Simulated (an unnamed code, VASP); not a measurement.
# Cross-check of GeCl2 (CdI2 type (invented)) between VASP and the unnamed code, part 2 of 3

One calculation is typed for both programs; each brings its own data sets. How far apart do they land? The cell is generated by rule, not measured, and may not be a known phase. The cell is taken from a series of runs on this material, whose earlier steps may have relaxed, scaled, displaced or heated it; both programs get it as it stands.

VASP 6.6.1 and the unnamed code.

So far: Set-up; the unnamed code: zone-centre phonons, PBEsol.

**3. VASP: zone-centre phonons, PBEsol**

Level of this step: PBEsol; plane waves and PAW (Ge_d, Cl); invented cell (VASP).

The same cell, functional and mesh now go to VASP, with its own data sets.

Lines of VASP's logs that name or quote its potential files are left out.

File INCAR:

```
SYSTEM = GeCl2
PREC = Accurate
ENCUT = 500
EDIFF = 1E-08
NELM = 120
ISMEAR = 0
SIGMA = 0.01
LREAL = .FALSE.
ALGO = Normal
GGA = PS
NBANDS = 20
LORBIT = 11
LWAVE = .FALSE.
LCHARG = .FALSE.
ISIF = 2
IBRION = 8
LEPSILON = .TRUE.
LASPH = .TRUE.
GGA_COMPAT = .FALSE.
EFERMI = MIDGAP
KPAR = 2
```

File POSCAR:

```
GeCl2
1.0
    3.8521394592      0.0000000000      0.0000000000
   -1.9260697296      3.3360506306      0.0000000000
    0.0000000000      0.0000000000      6.2810693969
Ge Cl
1 2
Direct
    0.0000000000      0.0000000000      0.0000000000
    0.3333333333      0.6666666667      0.2336128211
    0.6666666667      0.3333333333      0.7663871789
```

File KPOINTS:

```
Automatic mesh
0
Gamma
9 9 6
0 0 0
```

PAW data sets: Ge_d and Cl (PBE family, release 64).

On the command line:

```
$ mpirun -np 2 vasp_std
```

Output:

```text
[banner, memory and clock lines left out]
running    2 mpi-ranks, on    1 nodes
 distrk:  each k-point on    1 cores,    2 groups
 distr:  one band on    1 cores,    1 groups

 POSCAR found type information on POSCAR GeCl
 POSCAR found :  2 types and       3 ions
|                                                                             |
|               ----> ADVICE to this user running VASP <----                  |
|                                                                             |
|     You enforced a specific xc type in the INCAR file but a different       |
|     [... a line on the potential file left out ...]
|     I HOPE YOU KNOW WHAT YOU ARE DOING!                                     |
|                                                                             |

 LDA part: xc-table for (Slater+PW92), standard interpolation
 POSCAR, INCAR and KPOINTS ok, starting setup
 FFT: planning ... GRIDC
 FFT: planning ... GRID_SOFT
 FFT: planning ... GRID
 WAVECAR not read
 entering main loop
       N       E                     dE             d eps       ncg     rms          rms(c)
DAV:   1     0.243443762278E+03    0.24344E+03   -0.13278E+04  2944   0.229E+03
DAV:   2     0.218499811652E+02   -0.22159E+03   -0.21119E+03  2988   0.602E+02
DAV:   3    -0.100640474566E+02   -0.31914E+02   -0.31606E+02  2920   0.138E+02
DAV:   4    -0.114261122778E+02   -0.13621E+01   -0.13602E+01  2944   0.334E+01
DAV:   5    -0.114664325090E+02   -0.40320E-01   -0.40318E-01  3268   0.581E+00    0.603E+00
DAV:   6    -0.111790707783E+02    0.28736E+00   -0.84362E-01  3360   0.635E+00    0.365E+00
DAV:   7    -0.111769317957E+02    0.21390E-02   -0.15155E-01  3232   0.204E+00    0.156E+00
DAV:   8    -0.111784441478E+02   -0.15124E-02   -0.21545E-02  3300   0.148E+00    0.117E-01
DAV:   9    -0.111781736167E+02    0.27053E-03   -0.28201E-03  3508   0.478E-01    0.895E-02
DAV:  10    -0.111782933337E+02   -0.11972E-03   -0.25549E-04  2768   0.106E-01    0.427E-02
DAV:  11    -0.111783222777E+02   -0.28944E-04   -0.33854E-05  2804   0.432E-02    0.102E-02
DAV:  12    -0.111783239562E+02   -0.16785E-05   -0.54125E-06  3076   0.130E-02    0.604E-03
DAV:  13    -0.111783243316E+02   -0.37537E-06   -0.85468E-07  2760   0.738E-03    0.236E-03
DAV:  14    -0.111783242940E+02    0.37585E-07   -0.15821E-07  2876   0.256E-03    0.768E-04
DAV:  15    -0.111783242562E+02    0.37809E-07   -0.19812E-08  2224   0.844E-04    0.486E-04
DAV:  16    -0.111783242564E+02   -0.28285E-09   -0.17723E-09  1888   0.353E-04
   1 F= -.11178324E+02 E0= -.11178324E+02  d E =0.000000E+00
 Linear response reoptimize wavefunctions to high precision
DAV:   1    -0.111783242639E+02   -0.74260E-08   -0.67858E-10  1720   0.218E-04
DAV:   2    -0.111783242639E+02    0.20009E-10   -0.11434E-10  1448   0.107E-04
 Linear response G [H, r] |phi>, progress :
  Direction:   1
       N       E                     dE             d eps       ncg     rms
RMM:   1    -0.491762699169E+02   -0.49176E+02    0.11867E+03  2959   0.572E+02
RMM:   2    -0.782020603925E+02   -0.29026E+02   -0.63532E+01  5241   0.412E+01
RMM:   3    -0.788797588872E+02   -0.67770E+00   -0.23999E+00  5624   0.971E+00
RMM:   4    -0.789217995866E+02   -0.42041E-01   -0.14508E-01  5585   0.215E+00
RMM:   5    -0.789233909006E+02   -0.15913E-02   -0.14269E-02  5733   0.590E-01
RMM:   6    -0.789235155847E+02   -0.12468E-03   -0.13266E-03  5754   0.169E-01
RMM:   7    -0.789235436599E+02   -0.28075E-04   -0.18178E-04  5842   0.544E-02
RMM:   8    -0.789235446705E+02   -0.10106E-05   -0.21608E-05  5852   0.202E-02
RMM:   9    -0.789235451109E+02   -0.44040E-06    0.24142E-05  5820   0.119E-02
RMM:  10    -0.789235475106E+02   -0.23997E-05    0.34824E-05  5697   0.916E-03
RMM:  11    -0.789235469980E+02    0.51255E-06   -0.50778E-05  5481   0.842E-03
RMM:  12    -0.789235481112E+02   -0.11132E-05    0.23444E-05  5220   0.817E-03
RMM:  13    -0.789235471079E+02    0.10033E-05   -0.68821E-05  4995   0.810E-03
RMM:  14    -0.789235461254E+02    0.98250E-06    0.47677E-05  4846   0.807E-03
 Linear response G [H, r] |phi>, progress :
  Direction:   2
       N       E                     dE             d eps       ncg     rms
RMM:   1    -0.475606183858E+02   -0.47561E+02    0.12035E+03  2956   0.573E+02
RMM:   2    -0.760549910494E+02   -0.28494E+02   -0.64563E+01  5235   0.412E+01
RMM:   3    -0.766524709902E+02   -0.59748E+00   -0.26195E+00  5581   0.990E+00
RMM:   4    -0.766653352082E+02   -0.12864E-01   -0.19642E-01  5555   0.229E+00
RMM:   5    -0.766649353716E+02    0.39984E-03   -0.15869E-02  5703   0.620E-01
RMM:   6    -0.766649014574E+02    0.33914E-04   -0.15067E-03  5725   0.181E-01
RMM:   7    -0.766648637669E+02    0.37691E-04    0.22685E-04  5785   0.570E-02
RMM:   8    -0.766649007331E+02   -0.36966E-04    0.32431E-05  5821   0.197E-02
[...]
RMM:   1    -0.285405161852E+00   -0.28541E+00    0.27178E+00  7324   0.173E+01
RMM:   2    -0.104087768145E+01   -0.75547E+00   -0.25452E-01 12345   0.217E+00    0.200E+00
RMM:   3    -0.966706247102E+00    0.74171E-01   -0.85905E-02 10959   0.153E+00    0.102E+00
RMM:   4    -0.998034436144E+00   -0.31328E-01   -0.93122E-02 12113   0.150E+00    0.262E-01
RMM:   5    -0.101565704515E+01   -0.17623E-01   -0.55914E-03 11852   0.423E-01    0.946E-02
[...]
RMM:   3    -0.193488060490E+00    0.37104E-03   -0.61396E-04 11113   0.196E-01    0.485E-02
RMM:   4    -0.193115801336E+00    0.37226E-03   -0.12471E-04 11916   0.923E-02    0.118E-02
RMM:   5    -0.193104858748E+00    0.10943E-04   -0.15250E-05 12200   0.313E-02    0.282E-03
RMM:   6    -0.193114657603E+00   -0.97989E-05   -0.33700E-06 12147   0.129E-02    0.486E-04
RMM:   7    -0.193116810694E+00   -0.21531E-05   -0.13748E-06 12555   0.584E-03    0.294E-04
RMM:   8    -0.193118481841E+00   -0.16711E-05   -0.85007E-07 12592   0.298E-03    0.163E-04
RMM:   9    -0.193120471172E+00   -0.19893E-05   -0.36615E-07 12402   0.165E-03    0.329E-05
RMM:  10    -0.193120360425E+00    0.11075E-06   -0.37601E-07 12424   0.985E-04    0.730E-05
RMM:  11    -0.193120700100E+00   -0.33968E-06   -0.25419E-07 12591   0.599E-04    0.486E-05
RMM:  12    -0.193121040663E+00   -0.34056E-06   -0.13647E-07 12465   0.398E-04    0.215E-05
RMM:  13    -0.193121312262E+00   -0.27160E-06   -0.48723E-09 12636   0.266E-04    0.821E-06
RMM:  14    -0.193121118548E+00    0.19371E-06    0.14205E-08 11835   0.187E-04    0.214E-05
RMM:  15    -0.193121142946E+00   -0.24397E-07    0.14550E-08 12445   0.124E-04    0.226E-05
RMM:  16    -0.193121135546E+00    0.73994E-08    0.58723E-09 11301   0.871E-05    0.266E-05
 first order change of Fermi-energy   0.77661E-05
 force on displaced ion       1 direction 1 :  -0.267   0.000   0.000
 Born effective charge ion    1 direction 1 :   4.254   0.000   0.000
 Linear response progress:
  Degree of freedom:   2/  4
       N       E                     dE             d eps       ncg     rms          rms(c)
RMM:   1    -0.199343366424E+00   -0.19934E+00    0.35864E+00  2891   0.384E+01
RMM:   2    -0.203777882542E+00   -0.44345E-02   -0.99241E-03  4727   0.686E-01    0.161E-01
RMM:   3    -0.202979905440E+00    0.79798E-03   -0.10023E-03  5088   0.217E-01    0.129E-01
RMM:   4    -0.202813041172E+00    0.16686E-03   -0.13964E-04  5065   0.787E-02    0.726E-02
RMM:   5    -0.202750796788E+00    0.62244E-04   -0.78237E-05  5046   0.498E-02    0.129E-02
RMM:   6    -0.202805673907E+00   -0.54877E-04   -0.39947E-06  5213   0.153E-02    0.415E-03
RMM:   7    -0.202825528011E+00   -0.19854E-04   -0.20745E-06  5051   0.673E-03    0.857E-04
RMM:   8    -0.202823312262E+00    0.22157E-05   -0.43156E-07  5235   0.309E-03    0.208E-04
RMM:   9    -0.202825599004E+00   -0.22867E-05   -0.39371E-07  5339   0.123E-03    0.110E-04
RMM:  10    -0.202826581358E+00   -0.98235E-06   -0.17065E-07  5337   0.494E-04    0.245E-05
RMM:  11    -0.202826614319E+00   -0.32960E-07   -0.95154E-08  5362   0.186E-04    0.207E-05
RMM:  12    -0.202826636468E+00   -0.22149E-07    0.94874E-08  5539   0.844E-05    0.147E-05
RMM:  13    -0.202826780070E+00   -0.14360E-06    0.17544E-08  5381   0.488E-05    0.870E-06
RMM:  14    -0.202826711837E+00    0.68234E-07   -0.47419E-08  5128   0.287E-05    0.103E-06
RMM:  15    -0.202826711674E+00    0.16251E-09   -0.22230E-08  5329   0.146E-05    0.853E-07
 first order change of Fermi-energy   0.38497E-04
 force on displaced ion       1 direction 3 :  -0.000  -0.000  -7.600
 Born effective charge ion    1 direction 3 :   0.000   0.000   1.352
 Linear response progress:
  Degree of freedom:   3/  4
       N       E                     dE             d eps       ncg     rms          rms(c)
RMM:   1    -0.190211624205E+00   -0.19021E+00    0.15101E-02 22456   0.224E+00
RMM:   2    -0.189381505264E+00    0.83012E-03   -0.94964E-03 17969   0.583E-01    0.827E-02
RMM:   3    -0.189818353723E+00   -0.43685E-03   -0.28438E-04 18964   0.114E-01    0.366E-02
RMM:   4    -0.190126757077E+00   -0.30840E-03   -0.27463E-05 18905   0.335E-02    0.911E-03
RMM:   5    -0.190176275738E+00   -0.49519E-04   -0.20667E-06 19839   0.990E-03    0.398E-03
RMM:   6    -0.190151942187E+00    0.24334E-04   -0.65088E-07 18918   0.396E-03    0.128E-03
RMM:   7    -0.190165440522E+00   -0.13498E-04   -0.41567E-08 19555   0.138E-03    0.715E-04
RMM:   8    -0.190163250908E+00    0.21896E-05    0.20407E-07 19503   0.397E-04    0.107E-04
RMM:   9    -0.190162090359E+00    0.11605E-05   -0.10009E-07 20166   0.149E-04    0.235E-05
RMM:  10    -0.190162168858E+00   -0.78499E-07   -0.26365E-07 20055   0.409E-05    0.198E-05
RMM:  11    -0.190162387891E+00   -0.21903E-06   -0.22970E-08 19635   0.271E-05    0.543E-06
RMM:  12    -0.190162344510E+00    0.43381E-07    0.21212E-09 20296   0.133E-05    0.181E-06
RMM:  13    -0.190162361978E+00   -0.17468E-07   -0.50321E-08 18141   0.960E-06    0.200E-07
RMM:  14    -0.190162365652E+00   -0.36739E-08   -0.25013E-08 13971   0.839E-06    0.147E-07
 first order change of Fermi-energy  -0.84605E-05
 force on displaced ion       2 direction 1 :  -1.725   0.000   0.000
 Born effective charge ion    2 direction 1 :  -2.127   0.000   0.000
 Linear response progress:
  Degree of freedom:   4/  4
       N       E                     dE             d eps       ncg     rms          rms(c)
RMM:   1    -0.214340561372E+00   -0.21434E+00    0.65708E-03  5664   0.226E+00
RMM:   2    -0.213193599493E+00    0.11470E-02   -0.93970E-03  4547   0.561E-01    0.138E-01
RMM:   3    -0.213289045622E+00   -0.95446E-04   -0.40665E-04  4620   0.132E-01    0.736E-02
RMM:   4    -0.213372870529E+00   -0.83825E-04   -0.21579E-05  4979   0.318E-02    0.331E-02
RMM:   5    -0.213419411982E+00   -0.46541E-04   -0.74673E-06  4782   0.199E-02    0.777E-03
RMM:   6    -0.213389481546E+00    0.29930E-04   -0.71093E-07  4988   0.599E-03    0.297E-03
RMM:   7    -0.213384214208E+00    0.52673E-05   -0.13679E-07  4936   0.214E-03    0.773E-04
RMM:   8    -0.213387905472E+00   -0.36913E-05    0.37753E-08  4945   0.115E-03    0.293E-04
RMM:   9    -0.213388474682E+00   -0.56921E-06   -0.57463E-09  4832   0.510E-04    0.934E-05
RMM:  10    -0.213387733542E+00    0.74114E-06    0.96449E-09  5015   0.196E-04    0.239E-05
RMM:  11    -0.213387896395E+00   -0.16285E-06   -0.46761E-08  5168   0.555E-05    0.922E-06
RMM:  12    -0.213387875343E+00    0.21052E-07    0.11523E-08  4998   0.304E-05    0.317E-06
RMM:  13    -0.213387847271E+00    0.28073E-07   -0.11767E-08  5179   0.151E-05    0.179E-06
RMM:  14    -0.213387854361E+00   -0.70901E-08   -0.31160E-08  4927   0.105E-05    0.447E-07
 first order change of Fermi-energy  -0.54269E+00
 force on displaced ion       2 direction 3 :   0.000  -0.000  -4.429
 Born effective charge ion    2 direction 3 :   0.000   0.000  -0.676
 Born effective charges drift removed
 Linear response finished
```

(Part 2 of 3 ends here.)

[Lines on the potential files, build, host, timing and source positions are cut from VASP's logs without a mark.]

[Logs are printed without paths, hosts, clocks, repeated set-up lines and the standing remarks that a program may print on its own settings, such as how far it seeks lower states.]

[Hosts, paths, dates, database ids (printed as entryN), source tags and the programs' standing remarks are cut or masked in the printed files.]

[VASP runs that did not converge can be left out without a line of their own.]
